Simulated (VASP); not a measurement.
A convergence study with VASP on Rh (fcc): one setting is varied, all else stays as given below, so the limit is that of these other settings.

```yaml
crystal:
  lattice:
    - [0.00000, 1.90000, 1.90000]
    - [1.90000, 0.00000, 1.90000]
    - [1.90000, 1.90000, 0.00000]
  atoms:
    - { symbol: Rh, position: [0.00000, 0.00000, 0.00000] }
```

Method: PBEsol GGA, VASP's PBE PAW potentials (set 64) (plane waves; VASP 6.6.1). The tightest run used: 550 eV cut-off, 26×26×26 Γ-centred mesh, tetrahedra with Blöchl corrections, potentials Rh_pv.

Problem. The settings run are 3×3×3 mesh; 6×6×6 mesh; 7×7×7 mesh; 8×8×8 mesh; 9×9×9 mesh; 10×10×10 mesh; 11×11×11 mesh; 12×12×12 mesh; 13×13×13 mesh; 14×14×14 mesh; 15×15×15 mesh; 16×16×16 mesh; 17×17×17 mesh; 18×18×18 mesh; 19×19×19 mesh; 20×20×20 mesh; 21×21×21 mesh; 22×22×22 mesh; 23×23×23 mesh; 24×24×24 mesh; 25×25×25 mesh; 26×26×26 mesh. From which on does the energy per atom stay within 0.005 eV/atom of the tightest run?

Solution. From 13×13×13 mesh on: it is off by 0.0023 there and by no more than 0.005 in any finer run, while 12×12×12 mesh is off by 0.0051.
```csv
setting,E (eV/atom),pressure (GPa),irreducible k-points,difference judged (eV/atom)
3×3×3 mesh,-6.8215,17.82,4,1.3132
6×6×6 mesh,-8.0254,-2.79,16,0.1093
7×7×7 mesh,-8.1753,-5.57,20,0.0406
8×8×8 mesh,-8.0982,-3.75,29,0.0365
9×9×9 mesh,-8.1126,-4.69,35,0.0221
10×10×10 mesh,-8.1472,-4.82,47,0.0125
11×11×11 mesh,-8.1192,-4.48,56,0.0155
12×12×12 mesh,-8.1296,-4.72,72,0.0051
13×13×13 mesh,-8.1370,-4.78,84,0.0023
14×14×14 mesh,-8.1303,-4.64,104,0.0044
15×15×15 mesh,-8.1333,-4.78,120,0.0014
16×16×16 mesh,-8.1353,-4.72,145,0.0006
17×17×17 mesh,-8.1339,-4.74,165,0.0008
18×18×18 mesh,-8.1338,-4.75,195,0.0009
19×19×19 mesh,-8.1350,-4.74,220,0.0003
20×20×20 mesh,-8.1345,-4.75,256,0.0002
21×21×21 mesh,-8.1342,-4.74,286,0.0005
22×22×22 mesh,-8.1346,-4.73,328,0.0001
23×23×23 mesh,-8.1345,-4.75,364,0.0002
24×24×24 mesh,-8.1347,-4.75,413,0.0000
25×25×25 mesh,-8.1348,-4.73,455,0.0001
26×26×26 mesh,-8.1347,-4.74,511,0.0000
```

The compound is Rh in the fcc structure. The cell was not relaxed at this level.
